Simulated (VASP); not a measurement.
```
CELL_PARAMETERS angstrom
      0.00000     2.02500     2.02500
      2.02500     0.00000     2.02500
      2.02500     2.02500     0.00000
ATOMIC_POSITIONS crystal
  Al 0.00000 0.00000 0.00000
```

The base run (VASP): PBE GGA, plane waves, VASP's PBE PAW potentials (set 64). Run with 400 eV cut-off, 14×14×14 Γ-centred mesh, first-order Methfessel-Paxton smearing of 0.10 eV, potentials Al.

The k-point mesh is varied, through its spacing and its centring (KGAMMA); ΔE counts from the most expensive setting. That mesh isn't shown to be converged either: the last refinement still moves the energy by 9.6 meV/atom, so ΔE is no measure of the distance from the converged energy, and close agreement between a coarse and a dense mesh can be chance. The base run took about 10 core-seconds. The timings are rough (shared machines, no repeats); factors under 2 mean little.

Pressures at a finite cut-off, here 400 eV, hold a Pulay part, which wasn't tested here.

| setting | cost over the base run | electronic steps | ΔE (meV/atom) | pressure (GPa) |
|---|---|---|---|---|
| KGAMMA = .FALSE., KSPACING = 0.6, KPOINTS file removed | about 1/4 | 10 | 63.3 | 1.31 |
| KGAMMA = .FALSE., KSPACING = 0.4, KPOINTS file removed | about 1/3 | 10 | -42.8 | -1.23 |
| KGAMMA = .FALSE., KSPACING = 0.5, KPOINTS file removed | about 1/3 | 10 | 10.1 | -0.64 |
| KGAMMA = .TRUE., KSPACING = 0.2, KPOINTS file removed | within a factor of 2 | 10 | 9.6 | -0.84 |
| base run | reference | 10 | 9.6 | -0.84 |
| KGAMMA = .TRUE., KSPACING = 0.16, KPOINTS file removed | within a factor of 2 | 10 | 0.0 | -0.62 |

Left out are runs that failed, have no time on record or changed the cell.

The compound is Al in the fcc structure. The cell was not relaxed at this level.
